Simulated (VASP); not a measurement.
HfN (space group Fm-3m): the measured cell of entry 1539500 of the Crystallography Open Database is

```xyz
2
Lattice="0.0000 2.2750 2.2750 2.2750 0.0000 2.2750 2.2750 2.2750 0.0000" Properties=species:S:1:pos:R:3 pbc="T T T"
Hf     0.0000     0.0000     0.0000
N      2.2750     2.2750     2.2750
```

Method: PBEsol GGA, VASP's PBE PAW potentials (set 64) (plane waves; VASP). Run with 520 eV cut-off, 16×16×16 Γ-centred mesh, tetrahedra with Blöchl corrections, potentials Hf_pv N.

The calculation is for a static lattice at zero pressure; the measurement, whose temperature isn't given here, holds thermal and zero-point expansion. The entry's conditions were not checked, so it may have been measured under pressure.

**Question.** How far does the relaxed conventional cell lie from the measured one?

**Answer.** 
|  | measured | computed | difference |
|---|---|---|---|
| a (Å) | 4.550 | 4.490 | -1.3 % |
| V (Å³/atom) | 11.77 | 11.32 | -3.9 % |

The structure comes from a measured HfN entry (Fm-3m) of the Crystallography Open Database, whose conditions weren't checked. It was relaxed first. Symmetry was kept, so distortions that lower it aren't found. The electron count is odd and the run is not spin-polarised, which forces a metal.
